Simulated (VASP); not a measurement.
SnO₂ (rutile) is relaxed at rising pressure, each step from the one before. Symmetry mostly holds the structure type, and other phases were not tried. The k-mesh is the same at every pressure.

Data:

SnO2 is modelled in the tetragonal space group P4₂/mnm (No. 136), the rutile structure, Pearson symbol tP6. Lattice parameters: a = b = 4.7288 Å, c = 3.1962 Å, α = β = γ = 90.00°. Sn on 2a is coordinated by 6 O at 2.046–2.058 Å (octahedral). O on 4f has 3 Sn at 2.046–2.058 Å (trigonal planar). (Neighbours: up to the widest gap in distance over summed covalent radii, below 1.35, at either atom; cation-cation and far metal-metal contacts left out.)

Calculation: LDA (Ceperley-Alder, Perdew-Zunger), VASP's LDA PAW potentials (set 64) (plane waves; VASP 6.6.1). Settings: 620 eV cut-off, 5×5×7 Γ-centred mesh, Gaussian smearing of 0.050 eV, potentials Sn_d O.

Unless said otherwise, spin-orbit coupling is left out, though it shifts the bands of the heavy elements here.

```json
[
 {"P (GPa)": "0", "V (Å³/atom)": "11.91", "H − H(0) (eV/atom)": "0.000", "space group": "P4_2/mnm", "gap on the mesh (eV)": "1.14", "k-mesh": "5×5×7"},
 {"P (GPa)": "5", "V (Å³/atom)": "(withheld)", "H − H(0) (eV/atom)": "(withheld)", "space group": "P4_2/mnm", "gap on the mesh (eV)": "1.40", "k-mesh": "5×5×7"},
 {"P (GPa)": "10", "V (Å³/atom)": "11.39", "H − H(0) (eV/atom)": "0.728", "space group": "P4_2/mnm", "gap on the mesh (eV)": "1.64", "k-mesh": "5×5×7"},
 {"P (GPa)": "20", "V (Å³/atom)": "10.98", "H − H(0) (eV/atom)": "1.427", "space group": "P4_2/mnm", "gap on the mesh (eV)": "2.09", "k-mesh": "5×5×7"},
 {"P (GPa)": "30", "V (Å³/atom)": "(withheld)", "H − H(0) (eV/atom)": "(withheld)", "space group": "P4_2/mnm", "gap on the mesh (eV)": "2.49", "k-mesh": "5×5×7"},
 {"P (GPa)": "45", "V (Å³/atom)": "10.22", "H − H(0) (eV/atom)": "3.080", "space group": "P4_2/mnm", "gap on the mesh (eV)": "3.02", "k-mesh": "5×5×7"}
]
```

Complete the blanks.

- 30, V (Å³/atom): 10.64
- 30, H − H(0) (eV/atom): 2.102
- 5, V (Å³/atom): 11.63
- 5, H − H(0) (eV/atom): 0.368

Pressures at which the relaxation failed are left out.

The compound is SnO2 in the rutile structure.
